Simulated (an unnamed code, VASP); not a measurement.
## GaP: VASP beside the unnamed code

One calculation is typed for both programs; each brings its own data sets and cutoff. How far apart do they land? The cell is generated by rule, not measured, and may not be a known phase. The structure shown is the end of the unnamed-code relaxation below.

Main program and level: unnamed code; plane waves, with VASP 6.6.1 beside it; single point at LDA.

### Step 1. The starting structure

It takes space group R3m (No. 160, trigonal). The conventional cell has a = 3.896 Å, b = 3.896 Å, c = 9.247 Å, α = 90.00°, β = 90.00°, γ = 120.00°. Ga has 4 P at 2.34 to 2.37 Å nearest. Nearest to P lie 4 Ga at 2.34 to 2.37 Å. Farther neighbours are not listed.

### Step 2. The unnamed code: relaxation, LDA

The unnamed code runs on its default PAW (the set named soft_2) files.

This run makes the geometry at which the two programs are then compared.

The input, input.yaml:

```yaml
crystal:
  lattice:
    - [3.896, 0.0, 0.0]
    - [-1.948, 3.3740349731, 0.0]
    - [0.0, 0.0, 9.543871488]
  atoms:
    - { symbol: Ga, position: [0.0, 0.0, 0.0] }
    - { symbol: P, position: [0.0, 0.0, 0.25] }
    - { symbol: Ga, position: [0.3333333333, 0.6666666667, 0.3333333333] }
    - { symbol: P, position: [0.3333333333, 0.6666666667, 0.5833333333] }
    - { symbol: Ga, position: [0.6666666667, 0.3333333333, 0.6666666667] }
    - { symbol: P, position: [0.6666666667, 0.3333333333, 0.9166666667] }
kpoints:
  mp_grid: { grid: [8, 8, 4] }
scf:
  occupations: { method: fixed }
  max_iter: 120
hamiltonian:
  xc: lda
output: {}
relax:
  f_tol: 0.01
  max_steps: 40
  cell: { fix: [a, b, angles] }
```

On the command line:

```bash
$ dft run input.yaml --threads 4 --pin off --max-ram 10240MiB --backend cpu --events-out ev --progress --plain --runs-dir out
```

Numbers of over 12 decimals in the logs are rounded to 6 here.

Output:

```text
Engine: dft, x86_64-unknown-linux-gnu
Pseudopotentials: kind: paw
Pseudopotential: Ga, paw, valence charge 13, recommended cutoff 420 eV (normal), Ga.paw
Pseudopotential: P, paw, valence charge 5, recommended cutoff 420 eV (normal), P.paw
Functional definition: SPW92
  exchange = slater_x
  correlation = pw_c
Crystal: 6 atoms, lattice volume = 125.456 Å³
Basis set: ecut = 420 eV, 2515 PW (Γ)
Bands: 33, of which v1, the nominal top of the filled ones, is band 27 counted from 1 (26 counted from 0)
Symmetry: 18 space group operations
Space group: R3m (ITA 160), of the structure as read, at distance tolerance 5.0e-5 Å
k-points: 35 of 256 (time reversal used)
Non-local potential: Ga, projectors of the file, l = 0: 2, l = 1: 2, l = 2: 3, l = 3: 1
Non-local potential: P, projectors of the file, l = 0: 2, l = 1: 2, l = 2: 2
PAW form: soft (Blöchl's): semilocal exchange-correlation on the pseudo side does not see the compensation charge
PAW frozen core: Ga, regenerated for the run's functional, and the local potential with it (the file was generated under x = pbe(κ = 0.804, μ = 0.219515), c = pbe(β = 0.066725))
PAW frozen core: P, regenerated for the run's functional, and the local potential with it (the file was generated under x = pbe(κ = 0.804, μ = 0.219515), c = pbe(β = 0.066725))
PAW one-centre angular grid: Ga, 590 points (default); XC on 64 Gauss nodes
PAW one-centre angular grid: P, 110 points (default); XC on 64 Gauss nodes
Initial density: superposition of atomic densities (neutral atoms: chi_scale 0, normalization atom), corrected by the library's trained network
Initial wavefunctions: pseudopotential atomic-orbital guess
Functional: x = slater, c = lda
SCF iter   1: F=—  HF=-13301.189748 eV  |F-HF|=—  |Δ(HF+E_count)|=         —  Δρ=6.55e-3  dr2=5.60e-2  ethr=1.77e-3  ⟨swp⟩=5.5  Hψ=4338  notcnv=0  defer=110
preconditioner: auto → Resta (q_TF=auto, 2.371 Å⁻¹)  ε∞=4.1  [insulator: Δε(μ)=1.298 eV  Ē_g=13.792 eV  n_scr=36 (ndim 8)  ℏωp=24.4 eV  f_vac=0.017  ε∞_Penn≈4.1]
SCF iter   2: F=—  HF=-13301.170179 eV  |F-HF|=—  |Δ(HF+E_count)|=   1.96e-2  Δρ=3.41e-3  dr2=1.12e-2  ethr=1.04e-4  ⟨swp⟩=2.3  Hψ=1747  notcnv=0  defer=134
SCF iter   3: F=—  HF=-13301.167855 eV  |F-HF|=—  |Δ(HF+E_count)|=   2.32e-3  Δρ=8.39e-4  dr2=7.93e-4  ethr=2.08e-5  ⟨swp⟩=2.6  Hψ=2148  notcnv=0  defer=99
automatic band count: iteration 3 solves 32 bands in place of 33: the levels show a gap, and the empty bands left out lie too high to hold charge; the band table lists the bands solved (type scf.n_extra_bands for more)
SCF iter   4: F=—  HF=-13301.167391 eV  |F-HF|=—  |Δ(HF+E_count)|=   4.63e-4  Δρ=3.29e-4  dr2=1.49e-4  ethr=1.47e-6  ⟨swp⟩=2.0  Hψ=2117  notcnv=0  defer=99
SCF iter   5: F=—  HF=-13301.167387 eV  |F-HF|=—  |Δ(HF+E_count)|=   4.64e-6  Δρ=9.51e-5  dr2=1.73e-5  ethr=2.76e-7  ⟨swp⟩=2.1  Hψ=2040  notcnv=0  defer=96
SCF iter   6: F=—  HF=-13301.167385 eV  |F-HF|=—  |Δ(HF+E_count)|=   1.95e-6  Δρ=1.75e-5  dr2=4.56e-7  ethr=3.20e-8  ⟨swp⟩=2.7  Hψ=2104  notcnv=0  defer=94
SCF iter   7: F=-13301.167385 eV  HF=-13301.167385 eV  |F-HF|=2.21e-9  |Δ(HF+E_count)|=   1.47e-7  Δρ=1.95e-6  dr2=4.46e-9  ethr=1.85e-10  ⟨swp⟩=5.0  Hψ=4171  notcnv=0
SCF 1 converged in 7 iterations: F = -13301.167385 eV  dr2 = 4.46e-9
  greatest PAW one-centre occupation: 0.994 electrons in one spin orbital (limit 2), on the Ga atom at site 4 (counted from 0), in its partial waves of l = 2
relax step   1: F+E_penalty+E_count = -13301.16738502 eV  Δ(F+E_penalty+E_count) = +0.000e0 eV  max|allowed force component| = 1.420e-4 eV/Å  Δτ_max = 0.0000 Å  P = -5.080 GPa  Ω = 125.456 Å³  fix = [a, b, alpha, beta, gamma]  reactions: a -5.069, b -5.069 GPa  (7 SCF iters, dr2 threshold 1.00e-7 eV, accepted)
[...]
relax step   2: F+E_penalty+E_count = -13301.23039854 eV  Δ(F+E_penalty+E_count) = -6.301e-2 eV  max|allowed force component| = 9.737e-2 eV/Å  Δτ_max = 0.0182 Å  P = -2.908 GPa  Ω = 121.685 Å³  energy of the carried Pulay correction = +9.494e-4 eV  fix = [a, b, alpha, beta, gamma]  reactions: a -4.084, b -4.084 GPa  (6 SCF iters, dr2 threshold 6.00e-7 eV, accepted)
[...]
relax step   3: F+E_penalty+E_count = -13301.23181485 eV  Δ(F+E_penalty+E_count) = -1.416e-3 eV  max|allowed force component| = 3.088e-2 eV/Å  Δτ_max = 0.0028 Å  P = -2.790 GPa  Ω = 121.532 Å³  energy of the carried Pulay correction = +9.887e-4 eV  fix = [a, b, alpha, beta, gamma]  reactions: a -4.140, b -4.140 GPa  (3 SCF iters, dr2 threshold 6.00e-7 eV, accepted)
[...]
relax step   4: F+E_penalty+E_count = -13301.23195442 eV  Δ(F+E_penalty+E_count) = -1.396e-4 eV  max|allowed force component| = 4.758e-4 eV/Å  Δτ_max = 0.0017 Å  P = -2.792 GPa  Ω = 121.551 Å³  energy of the carried Pulay correction = +9.838e-4 eV  fix = [a, b, alpha, beta, gamma]  reactions: a -4.190, b -4.190 GPa  (4 SCF iters, dr2 threshold 5.96e-8 eV, accepted)
[...]
relax step   5: F+E_penalty+E_count = -13301.23108403 eV  Δ(F+E_penalty+E_count) = +8.704e-4 eV  max|allowed force component| = 6.020e-4 eV/Å  Δτ_max = 0.0000 Å  P = -2.796 GPa  Ω = 121.551 Å³  fix = [a, b, alpha, beta, gamma]  reactions: a -4.191, b -4.191 GPa  stress off target by 5.09e-3 GPa on what of the cell is left free  SCF on the basis re-selected at this cell (its energy is not comparable with the rows above)  (6 SCF iters)
basis re-selected at this cell: Δ(F+E_penalty+E_count) = +8.704e-4 eV, ΔP = -0.004 GPa vs the last step (what re-selecting the basis moved, of the pressure what is left beyond the Pulay correction that the steps carried, after the strain that the cell walked since its last selection, with what the two solves' SCF thresholds leave and, on support functions, any second-order correction that the steps lacked; it is no m [...]
SCF converged after 6 iterations
Free energy (F): -13301.231084 eV
Harris-Foulkes:  -13301.231084 eV  (|F-HF|=5.46e-12)
Internal energy: -13301.231084 eV  (E = F + TS)
E sigma→0 (E₀):  -13301.231084 eV
Fermi energy:    6.971991 eV
--- Per-component energies (eV) ---
  E_band       = -193.785521
  E_kinetic    = 559.797482
  E_local      = -6619.608206  (includes V_loc(G=0)·N_el)
  E_nonlocal   = 1385.986169
  E_hartree    = 3052.916903
  E_xc         = -390.229371
  E_vxc        = -358.814457  (∫ρ·V_xc dr)
  E_paw        = -7358.897177  (= ΣΔE_a)
  E_vpaw       = -1266.979878  (= ΣTr[D̂ρ^β])
  E_aug_tail   = -0.000348  (compensation charges beyond the density's cutoff)
  E_ewald      = -3936.734029
  E_core_change = 5.537494  (= ΣΔE_core)
  E_smearing   = -0.000000  (= −TS)
  E_closure    = 0.000000  (closes the sum)
  Σ components = -13301.231084   (vs F -13301.231084, Δ=0.00e0)
--- Forces (eV/Å), atoms counted from 1 ---
  atom   1  Ga     0.00000000    -0.00000000    -0.00060210
  atom   2  P     -0.00000000     0.00000000     0.00060196
  atom   3  Ga    -0.00000000    -0.00000000    -0.00060210
  atom   4  P      0.00000000     0.00000000     0.00060196
  atom   5  Ga    -0.00000000    -0.00000000    -0.00060210
  atom   6  P     -0.00000000     0.00000000     0.00060196
  max |Σ_I F_I| component: 4.22e-7 eV/Å
--- Stress (GPa, compression-positive) ---
       -4.191011      -0.000000      -0.000000
        0.000000      -4.191011       0.000000
        0.000000       0.000000      -0.005095
  P = ⅓ Tr σ = -2.7957 GPa (-27.957 kbar)
--- Relaxed structure (4 steps of the walk, 4 accepted, 1 SCFs on fresh bases) ---
  F+E_penalty+E_count = -13301.23108403 eV   max|allowed force component| = 6.020e-4 eV/Å   (the final SCF, on the basis selected at the relaxed cell)
  cell:  # Å, volume = 121.5508 Å³
    - [3.896000, 0, 0]
    - [-1.948000, 3.374035, 0]
    - [0, 0, 9.246753]
  atoms:
    - { symbol: Ga, position: [0, 0, -0.00143123] }
    - { symbol: P, position: [0, 0, 0.251431] }
    - { symbol: Ga, position: [0.333333, 0.666667, 0.331902] }
    - { symbol: P, position: [0.333333, 0.666667, 0.584765] }
    - { symbol: Ga, position: [0.666667, 0.333333, 0.665235] }
    - { symbol: P, position: [0.666667, 0.333333, 0.918098] }
```

The job ended after 4.6 s (4 threads of AMD EPYC 9R45 (Zen 5), shared host; peak memory 0.51 GiB).

### Step 3. VASP: single point, LDA

The same cell, functional (in two slightly different forms) and mesh now go to VASP, with its own data sets and cutoff.

Lines of VASP's logs that name or quote its potential files are left out.

The input, INCAR:

```
SYSTEM = GaP
PREC = Accurate
ENCUT = 400
EDIFF = 1E-06
NELM = 100
ISMEAR = 0
SIGMA = 0.01
LREAL = .FALSE.
ALGO = Normal
GGA = CA
NBANDS = 33
LORBIT = 11
LWAVE = .FALSE.
LCHARG = .FALSE.
KPAR = 8
ISIF = 2
```

The input, POSCAR:

```
GaP
1.0
    3.8960000000      0.0000000000      0.0000000000
   -1.9480000000      3.3740349731      0.0000000000
    0.0000000000      0.0000000000      9.2467531757
Ga P
3 3
Direct
    0.0000000000      0.0000000000      0.9985687669
    0.3333333333      0.6666666667      0.3319021003
    0.6666666667      0.3333333333      0.6652354336
    0.0000000000      0.0000000000      0.2514312331
    0.3333333333      0.6666666667      0.5847645664
    0.6666666667      0.3333333333      0.9180978997
```

The input, KPOINTS:

```
Automatic mesh
0
Gamma
8 8 4
0 0 0
```

Potentials, in the order of the species: Ga_d and P (LDA family, release 64).

On the command line:

```bash
$ mpirun -np 8 vasp_std
```

Output:

```text
[banner, memory and clock lines left out]
running    8 mpi-ranks, on    1 nodes
 distrk:  each k-point on    1 cores,    8 groups
 distr:  one band on    1 cores,    1 groups

 POSCAR found type information on POSCAR GaP
 POSCAR found :  2 types and       6 ions
|                                                                             |
|           W    W    AA    RRRRR   N    N  II  N    N   GGGG   !!!           |
|           W    W   A  A   R    R  NN   N  II  NN   N  G    G  !!!           |
|           W    W  A    A  R    R  N N  N  II  N N  N  G       !!!           |
|           W WW W  AAAAAA  RRRRR   N  N N  II  N  N N  G  GGG   !            |
|           WW  WW  A    A  R   R   N   NN  II  N   NN  G    G                |
|           W    W  A    A  R    R  N    N  II  N    N   GGGG   !!!           |
|                                                                             |
|     For optimal performance we recommend to set                             |
|       NCORE = 2 up to number-of-cores-per-socket                            |
|     NCORE specifies how many cores store one orbital (NPAR=cpu/NCORE).      |
|     This setting can greatly improve the performance of VASP for DFT.       |
|     The default, NCORE=1 might be grossly inefficient on modern             |
|     multi-core architectures or massively parallel machines. Do your        |
|     Unfortunately you need to use the default for GW and RPA                |
|     calculations (for HF NCORE is supported but not extensively tested      |
|     yet).                                                                   |
|                                                                             |

 LDA part: xc-table for (Slater(with rela. corr.)+CA(PZ))
 , standard interpolation
 POSCAR, INCAR and KPOINTS ok, starting setup
 FFT: planning ... GRIDC
 FFT: planning ... GRID_SOFT
 FFT: planning ... GRID
 WAVECAR not read
 entering main loop
       N       E                     dE             d eps       ncg     rms          rms(c)
DAV:   1     0.373892957844E+03    0.37389E+03   -0.22624E+04  2391   0.208E+03
DAV:   2     0.202378604834E+02   -0.35366E+03   -0.34541E+03  2438   0.479E+02
DAV:   3    -0.299292738005E+02   -0.50167E+02   -0.49565E+02  2646   0.144E+02
DAV:   4    -0.321910026631E+02   -0.22617E+01   -0.22533E+01  3011   0.320E+01
DAV:   5    -0.322453056936E+02   -0.54303E-01   -0.54250E-01  3111   0.465E+00    0.753E+00
DAV:   6    -0.314317568640E+02    0.81355E+00   -0.15667E+00  3284   0.147E+01    0.459E+00
DAV:   7    -0.312979762438E+02    0.13378E+00   -0.70113E-01  2778   0.382E+00    0.146E+00
DAV:   8    -0.312883313399E+02    0.96449E-02   -0.12143E-01  2960   0.389E+00    0.268E-01
DAV:   9    -0.312875631437E+02    0.76820E-03   -0.13884E-02  3270   0.183E+00    0.124E-01
DAV:  10    -0.312875137408E+02    0.49403E-04   -0.13869E-03  2996   0.374E-01    0.391E-02
DAV:  11    -0.312875593699E+02   -0.45629E-04   -0.25693E-04  3425   0.100E-01    0.223E-02
DAV:  12    -0.312875536358E+02    0.57341E-05   -0.23113E-05  2807   0.345E-02    0.172E-02
DAV:  13    -0.312875529920E+02    0.64378E-06   -0.21124E-06  2340   0.711E-03
   1 F= -.31287553E+02 E0= -.31287553E+02  d E =-.153626E-15
```

Parts of OUTCAR (step 3):

```text
ion  position               nearest neighbor table
   1  0.000  0.000  0.999-   4 2.34   6 2.37   6 2.37   6 2.37
   2  0.333  0.667  0.332-   5 2.34   4 2.37   4 2.37   4 2.37
   3  0.667  0.333  0.665-   6 2.34   5 2.37   5 2.37   5 2.37
   4  0.000  0.000  0.251-   1 2.34   2 2.37   2 2.37   2 2.37
   5  0.333  0.667  0.585-   2 2.34   3 2.37   3 2.37   3 2.37
   6  0.667  0.333  0.918-   3 2.34   1 2.37   1 2.37   1 2.37

  LATTYP: Found a hexagonal cell.
 ALAT       =     3.8960000000
 C/A-ratio  =     2.3733966057

 Subroutine GETGRP returns: Found  6 space group operations
 (whereof  6 operations were pure point group operations)

The static configuration has the point symmetry C_3v.

 Found     35 irreducible k-points:

   k-points           NKPTS =     35   k-points in BZ     NKDIM =     35   number of bands    NBANDS=     33

   dimension x,y,z NGX =    28 NGY =   28 NGZ =   60
   dimension x,y,z NGXF=    56 NGYF=   56 NGZF=  120

   ENCUT  =  400.0 eV  29.40 Ry    5.42 a.u.   6.35  6.35 15.08*2*pi/ulx,y,z

   NELECT =      54.0000    total number of electrons

 k-points in reciprocal lattice and weights: Automatic mesh
   0.00000000  0.00000000  0.00000000       0.004
   0.12500000  0.00000000  0.00000000       0.023
   0.25000000  0.00000000  0.00000000       0.023
   0.37500000  0.00000000  0.00000000       0.023
   0.50000000  0.00000000  0.00000000       0.012
   0.12500000  0.12500000  0.00000000       0.023
   0.25000000  0.12500000  0.00000000       0.047
   0.37500000  0.12500000  0.00000000       0.047
   0.25000000  0.25000000  0.00000000       0.023
[...]
0.25000000  0.25000000  0.50000000       0.023
   0.37500000  0.25000000  0.50000000       0.023

 average (electrostatic) potential at core
       1 -66.5671       2 -66.5671       3 -66.5671       4 -84.6374       5 -84.6374
       6 -84.6374

 E-fermi :   4.6893

 k-point     1 :       0.0000    0.0000    0.0000
  band No.  band energies     occupation
    ...
     23       3.4394      2.00000
     24       3.4394      2.00000
     25       4.4217      2.00000
     26       4.4217      2.00000
     27       4.6386      2.00000
     28       5.9472      0.00000
     29       5.9472      0.00000
     30       6.0804      0.00000
     31       8.1700      0.00000
     32       8.1700      0.00000
    ...

 k-point     2 :       0.1250    0.0000    0.0000
  band No.  band energies     occupation
    ...
     23       2.9120      2.00000
     24       2.9634      2.00000
     25       3.5088      2.00000
     26       4.0869      2.00000
     27       4.3772      2.00000
     28       6.8340      0.00000
     29       6.8955      0.00000
     30       6.9627      0.00000
     31       8.4053      0.00000
     32       8.6756      0.00000
    ...

 k-point     3 :       0.2500    0.0000    0.0000
  band No.  band energies     occupation
    ...
     23       1.8007      2.00000
     24       2.2829      2.00000
     25       3.2020      2.00000
     26       3.4797      2.00000
     27       3.6939      2.00000
     28       6.5937      0.00000
     29       7.1760      0.00000
     30       7.3961      0.00000
     31       8.4109      0.00000
     32       8.8413      0.00000
    ...

  Total       -3.2847685     -3.2847685     -0.1041534     -0.0000000      0.0000000      0.0000000
  in kB      -43.2969747    -43.2969747     -1.3728599     -0.0000000      0.0000000      0.0000000
  external PRESSURE =     -29.3222698 kB  Pullay stress =       0.0000000 kB

  energy-cutoff  :      400.00
  volume of cell :      121.55
      direct lattice vectors                 reciprocal lattice vectors
     3.896000000  0.000000000  0.000000000     0.256673511  0.148190521  0.000000000
    -1.948000000  3.374034973  0.000000000     0.000000000  0.296381042  0.000000000
     0.000000000  0.000000000  9.246753176     0.000000000  0.000000000  0.108146068

 POSITION                                       TOTAL-FORCE (eV/Angst)
 -----------------------------------------------------------------------------------
      0.00000      0.00000      9.23352         0.000000     -0.000000     -0.001027
     -0.00000      2.24936      3.06902         0.000000     -0.000000     -0.001027
      1.94800      1.12468      6.15127        -0.000000     -0.000000     -0.001027
      0.00000      0.00000      2.32492        -0.000000      0.000000      0.001027
     -0.00000      2.24936      5.40717         0.000000      0.000000      0.001027
      1.94800      1.12468      8.48942         0.000000      0.000000      0.001027
 -----------------------------------------------------------------------------------
    total drift:                                0.000001      0.000001      0.003836

  FREE ENERGIE OF THE ION-ELECTRON SYSTEM (eV)
  ---------------------------------------------------
  free  energy   TOTEN  =       -31.2875529920 eV

  energy  without entropy=      -31.2875529920  energy(sigma->0) =      -31.28755299

 total charge
# of ion       s       p       d       tot
------------------------------------------
    1        0.876   0.857  10.010  11.743
    2        0.876   0.857  10.010  11.743
    3        0.876   0.857  10.010  11.743
    4        1.025   1.511   0.000   2.537
    5        1.025   1.511   0.000   2.537
    6        1.025   1.511   0.000   2.537
--------------------------------------------------
tot          5.703   7.106  30.030  42.839

[... 3 further parts left out ...]
```

The run ends at a pressure of -2.93 GPa, with forces up to 0.0010 eV/Å.

### Step 4. Side by side

Known differences besides the PAW data sets themselves: the two LDA forms differ slightly; fixed occupations in the unnamed code, narrow Gaussian smearing in VASP; the cutoff is 420 eV in the unnamed code and 400 eV in VASP; the unnamed code makes its cores anew for this functional, VASP keeps those of its LDA data sets; the unnamed code's pressure holds a Pulay correction, VASP's none. Total energies have different zeros and are not compared.

The two programs side by side:

| quantity | unnamed code | VASP | difference |
| --- | --- | --- | --- |
| pressure (GPa) | -2.80 | -2.93 | +0.14 |
| gap on the k mesh (eV) | 1.045 | 1.058 | -0.013 |

### Step 5. Outcome

| Item | Value |
| --- | --- |
| difference in gap on the k mesh (single point, LDA) | -0.013 eV |

**Reading.** The difference in gap on the k mesh is -0.013 eV (single point, LDA), within the 0.08 eV picked in this series as the mark of a large difference. Differences of this kind measure data sets and numerical settings, not the functional's error against experiment.

[Lines on the potential files, build, host, timing and source positions are cut from VASP's logs without a mark.]

[Logs are printed without paths, hosts, clocks, repeated set-up lines and the standing remarks that a program may print on its own settings, such as how far it seeks lower states.]

[Hosts, paths, dates, database ids (printed as entryN), source tags and the programs' standing remarks are cut or masked in the printed files.]
